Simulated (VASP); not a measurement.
A convergence study with VASP on F₂ (space group C2/c): one setting is varied, all else stays as given below, so the limit is that of these other settings.

```yaml
crystal:
  lattice:
    - [2.55632, -1.58403, 0.00000]
    - [2.55632, 1.58403, 0.00000]
    - [-0.56211, 0.00000, 6.59771]
  atoms:
    - { symbol: F, position: [0.59583, 0.91533, 0.59796] }
    - { symbol: F, position: [0.40417, 0.08467, 0.40204] }
    - { symbol: F, position: [0.08467, 0.40417, 0.90204] }
    - { symbol: F, position: [0.91533, 0.59583, 0.09796] }
```

These are PBE GGA, VASP's PBE PAW potentials (set 64) (plane waves; VASP) values and carry that method's errors. The tightest run used: 700 eV cut-off, 13×13×6 Monkhorst-Pack mesh, Gaussian smearing of 0.050 eV, potentials F.

```tsv
setting	E (eV/atom)	pressure (GPa)	largest force (eV/Å)	irreducible k-points
1×1×1 mesh	-0.5201	28.05	1.999	1
2×2×1 mesh	-1.8300	2.44	0.598	2
3×3×1 mesh	-1.8100	3.06	0.551	4
```

### Question
These are the cheaper rows. Estimate the results at 13×13×6 mesh, and how far the last row shown lies from them.

### Answer

| quantity | tightest run | last row shown is off by |
|---|---|---|
| E (eV/atom) | -1.8028 | -0.0072 |
| pressure (GPa) | 3.21 | -0.14 |
| largest force (eV/Å) | 0.474 | 0.077 |

Left out are rungs that failed or repeat a setting and relaxations that didn't move; long series are thinned to 24 rows.

The structure comes from a computed database's F2 entry (C2/c); how it stands against other phases isn't given here. The cell was not relaxed at this level, forces remain on its atoms.
